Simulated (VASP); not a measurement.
All values below come from PBEsol GGA, VASP's PBE PAW potentials (set 64) (plane waves; VASP).

The input files of a VASP run:

POSCAR:
```
HgBr2
1
    2.2650638158    -3.3891583854     0.0000000000
    2.2650638158     3.3891583854     0.0000000000
    0.0000000000     0.0000000000    12.8255170313
Hg Br
2 4
Direct
  0.6332709019   0.3667290981   0.8327769959
  0.3667290981   0.6332709019   0.3327769959
  0.6560810948   0.3439189052   0.4562534335
  0.3439189052   0.6560810948   0.9562534335
  0.9262462951   0.0737537049   0.7109695706
  0.0737537049   0.9262462951   0.2109695706
```

**KPOINTS**
```
K-points
0
gamma
5 5 2
```

**INCAR**
```
SYSTEM = HgBr2
PREC = Accurate; ENCUT = 400; LREAL = .FALSE.
LASPH = .TRUE.
EDIFF = 1E-6; NELM = 100; ALGO = Normal
LMAXMIX = 6
ISMEAR = 0; SIGMA = 0.05
GGA = PS
IBRION = 2; NSW = 60; ISIF = 3
EDIFFG = -0.02
LWAVE = .FALSE.; LCHARG = .FALSE.
```

POTCAR, in this order: Hg Br (PBE.64 set). Program: vasp_std.

Energy and stress use the plane-wave basis of the starting cell. Unless said otherwise, spin-orbit coupling is left out, though it shifts the bands of the heavy elements here.

Problem. Estimate the energy per atom (σ→0), volume per atom, band gap (on the k-mesh).

Solution. 
The energy per atom (σ→0) is -1.859 eV/atom and the band gap (on the k-mesh) comes out as 2.11 eV. The volume per atom is 32.12 Å³/atom.

OSZICAR:
```
...
       N       E                     dE             d eps       ncg     rms          rms(c)
DAV:   1    -0.111512991847E+02   -0.45742E-03   -0.25297E-01  1116   0.259E+00    0.302E-01
DAV:   2    -0.111512290171E+02    0.70168E-04   -0.85483E-03  1172   0.525E-01    0.834E-02
DAV:   3    -0.111510990249E+02    0.12999E-03   -0.26588E-04  1312   0.104E-01    0.611E-02
DAV:   4    -0.111510628239E+02    0.36201E-04   -0.92093E-05  1186   0.512E-02    0.296E-02
DAV:   5    -0.111510635950E+02   -0.77112E-06   -0.11764E-05  1263   0.196E-02    0.561E-03
DAV:   6    -0.111510639261E+02   -0.33107E-06   -0.44440E-07   635   0.527E-03
  25 F= -.11151064E+02 E0= -.11151064E+02  d E =-.222293E-03
```

The compound is HgBr2 in the sg36 structure. This run relaxes it. Symmetry was kept, so distortions that lower it aren't found. The start is the result of an earlier pass.
